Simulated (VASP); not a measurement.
# Sc3IrC4 (P1) in VASP: further runs, part 2 of 2

VASP 6.6.1.

## 3. Single point, PBE

Contents of INCAR:

```
SYSTEM = Sc3IrC4
ALGO     = Normal         ! electronic algorithm
EDIFF    = 1E-6           ! SCF threshold, eV
ENCUT    = 520            ! plane-wave cutoff, eV
GGA      = PE             ! functional
ISIF     = 2              ! what is computed and relaxed
ISMEAR   = 0              ! smearing method
LASPH    = .TRUE.         ! aspherical terms in the spheres
LCHARG   = .FALSE.        ! write CHGCAR
LREAL    = .FALSE.        ! projectors in reciprocal space
LWAVE    = .FALSE.        ! write WAVECAR
NBANDS   = 39             ! bands
NELM     = 100            ! most SCF steps
PREC     = Accurate       ! precision mode
SIGMA    = 0.1            ! smearing width, eV
```

Contents of KPOINTS:

```
k-points
0
G
  4 5 3
  0 0 0
```

Contents of POSCAR:

```
Sc3IrC4
1.0
    0.0508120000      4.5218180000     -0.0835300000
    3.3312870000      0.0377410000      0.0565210000
    1.5860890000      2.3949930000     -6.0793170000
Sc Ir C
3 1 4
Direct
    0.5049987358      0.0075303413      0.9736756741
    0.2039695731      0.1869235071      0.6050606549
    0.8197259715      0.8157735311      0.3540938275
    0.0169752321      0.4809240075      0.9994448989
    0.5700703551      0.3642430373      0.2226410309
    0.2647950933      0.4246317916      0.2253826013
    0.4780093989      0.6418791463      0.7111345775
    0.7917935083      0.6588689397      0.7131818294
```

Potentials or basis: VASP PAW PBE potentials, release 64 (Sc_sv, Ir, C).

Started as:

```console
> cat potpaw_PBE.64/Sc_sv/POTCAR potpaw_PBE.64/Ir/POTCAR potpaw_PBE.64/C/POTCAR > POTCAR
> mpirun -np 1 vasp_std > vasp.out
```

It took 1.8 min on 1 thread of Intel Xeon Platinum 8559C (Emerald Rapids), shared host; peak memory 0.27 GiB.

It converged, with:

* Free energy: -67.4943 eV
* Pressure: 10.7 GPa
* Largest force: 3.464 eV/Å
* Band gap on the k mesh: none (metal or under the smearing width)

Forces on the atoms (eV/Å):
```
Sc   0.213  1.077  0.675
Sc   0.235 -0.809  0.438
Sc  -0.187  0.925 -0.553
Ir   0.497 -0.135  3.426
C    0.386  0.192 -1.307
C   -0.513 -2.364 -1.459
C   -0.333 -0.046 -1.192
C   -0.298  1.161 -0.028
```

Stress tensor (GPa, compression positive):
```
10.56 -3.11 -3.59
-3.11 11.30  8.11
-3.59  8.11 10.26
```

Levels at points of the mesh, in eV from the Fermi level:
```csv
k point,band 25,band 26,band 27,band 28,band 29,band 30,band 31,band 32,band 33,band 34
"(0.00, 0.00, 0.00)",-2.42,-2.11,-1.95,0.03,0.34,0.74,0.84,1.17,1.59,1.72
"(0.50, 0.00, 0.00)",-2.95,-2.11,-1.52,-0.94,-0.19,0.77,1.29,1.56,1.69,2.25
```

Caveat: the k mesh is coarse (spacing up to 0.39 Å⁻¹), so the values aren't converged; forces of over 1 eV/Å show positions far from the minimum, so gaps and moduli don't describe the material at rest.

## 4. Single point, PBE

Contents of INCAR:

```
SYSTEM = Sc3IrC4
PREC     = Accurate       ! precision mode
ENCUT    = 520            ! plane-wave cutoff, eV
EDIFF    = 1E-6           ! SCF threshold, eV
ISMEAR   = 0              ! smearing method
SIGMA    = 0.1            ! smearing width, eV
LREAL    = .FALSE.        ! projectors in reciprocal space
LASPH    = .TRUE.         ! aspherical terms in the spheres
NELM     = 80             ! most SCF steps
ALGO     = Normal         ! electronic algorithm
ISIF     = 2              ! what is computed and relaxed
LWAVE    = .FALSE.        ! write WAVECAR
LCHARG   = .TRUE.         ! write CHGCAR
GGA      = PE             ! functional
LELF     = .TRUE.         ! ELF
LVHAR    = .TRUE.       
NBANDS   = 39             ! bands
```

Contents of KPOINTS:

```
Automatic mesh
0
G
  4 5 3
  0 0 0
```

Contents of POSCAR:

```
Sc3IrC4
1.0
    0.0508120000      4.5218180000     -0.0835300000
    3.3312870000      0.0377410000      0.0565210000
    1.5860890000      2.3949930000     -6.0793170000
Sc Ir C
3 1 4
Direct
    0.4915123788     -0.0133255057      0.9733195028
    0.2136299181      0.1957695451      0.5801953712
    0.8362958817      0.8098944133      0.3418076812
    0.0173776140      0.4913209661      1.0025130126
    0.5457957240      0.3544381155      0.2222838322
    0.2093627595      0.4168973405      0.2602118599
    0.4907807517      0.6089476685      0.7311058816
    0.8045935147      0.6099109486      0.7500263731
```

Potentials or basis: VASP PAW PBE potentials, release 64 (Sc_sv, Ir, C).

Started as:

```console
> cat potpaw_PBE.64/Sc_sv/POTCAR potpaw_PBE.64/Ir/POTCAR potpaw_PBE.64/C/POTCAR > POTCAR
> mpirun -np 1 vasp_std > vasp.out
```

OUTCAR:

```text
SYSTEM = Sc3IrC4
   PREC = Accurate
   ENCUT = 520
   EDIFF = 1E-6
   ISMEAR = 0
   LREAL = .FALSE.
   LASPH = .TRUE.
   NELM = 80
   ISIF = 2
   GGA = PE

 ion  position               nearest neighbor table
   1  0.492  0.987  0.973-   8 2.24   7 2.27   7 2.33   6 2.36   5 2.37   8 2.39   5 2.45   6 2.59
                             4 2.66   4 2.67   4 2.91   3 3.03   4 3.03   2 3.27   2 3.31   3 3.34
   2  0.214  0.196  0.580-   6 2.12   5 2.25   8 2.37   8 2.47   7 2.48   7 2.53   4 3.02   3 3.09
                             4 3.09   3 3.18   3 3.18   3 3.20   1 3.27   1 3.31
   3  0.836  0.810  0.342-   6 2.10   5 2.39   7 2.44   5 2.47   6 2.49   4 2.58   8 2.62   4 2.72
                             1 3.03   2 3.09   2 3.18   2 3.18   2 3.20   1 3.34
[... 1235 lines left out ...]

 VOLUME and BASIS-vectors are now :
 -----------------------------------------------------------------------------
  energy-cutoff  :      520.00
  volume of cell :       91.30
      direct lattice vectors                 reciprocal lattice vectors
     0.050812000  4.521818000 -0.083530000    -0.003995650  0.222797024  0.086730114
     3.331287000  0.037741000  0.056521000     0.298895996 -0.001932248  0.077220505
     1.586089000  2.394993000 -6.079317000     0.002833815 -0.003079202 -0.164965898

 POSITION                                       TOTAL-FORCE (eV/Angst)
 -----------------------------------------------------------------------------------
      4.85564      4.59086     -5.90241         0.821447      1.668011     -0.643870
      1.58326      2.36295     -3.53397        -0.045060      0.188011     -2.465357
      3.28262      4.63077     -2.10204         1.231621     -1.233970     -2.364124
      1.64160      0.10314      0.01104        -0.593278     -2.201536      2.998527
      1.56103      3.01373     -1.37689         0.594101     -0.015516     -1.686420
      1.81216      1.58564     -1.57584        -1.704189      1.334332      2.244999
      3.21312      3.99320     -4.45120        -0.093515      0.240368      0.141135
      3.26228      5.45755     -4.59238        -0.211128      0.020299      1.775110
 -----------------------------------------------------------------------------------
    total drift:                               -0.000143      0.000035      0.000324

  FREE ENERGIE OF THE ION-ELECTRON SYSTEM (eV)
  ---------------------------------------------------
  free  energy   TOTEN  =       -67.0289748553 eV

  energy  without entropy=      -67.0078044061  energy(sigma->0) =      -67.01838963
```

stdout:

```text
POSCAR found type information on POSCAR ScIrC
 POSCAR found :  3 types and       8 ions
 scaLAPACK will be used
 LDA part: xc-table for (Slater+PW92), standard interpolation
 POSCAR, INCAR and KPOINTS ok, starting setup
 FFT: planning ... GRIDC
 FFT: planning ... GRID_SOFT
 FFT: planning ... GRID
 WAVECAR not read
 entering main loop
```

It took 2.1 min on 1 thread of Intel Xeon Platinum 8559C (Emerald Rapids), shared host; peak memory 0.27 GiB.

Results:

| Item | Value |
| --- | --- |
| Free energy | -67.0290 eV |
| Pressure | 10.4 GPa |
| Largest force | 3.767 eV/Å |
| Band gap on the k mesh | none (metal or under the smearing width) |

Forces on the atoms (eV/Å):
```
Sc   0.821  1.668 -0.644
Sc  -0.045  0.188 -2.465
Sc   1.232 -1.234 -2.364
Ir  -0.593 -2.202  2.999
C    0.594 -0.016 -1.686
C   -1.704  1.334  2.245
C   -0.094  0.240  0.141
C   -0.211  0.020  1.775
```

Caveat: the k mesh is coarse (spacing up to 0.39 Å⁻¹), so the values aren't converged; forces of over 1 eV/Å show positions far from the minimum, so gaps and moduli don't describe the material at rest. The run has no spin-orbit coupling, so splittings on Ir are missing.
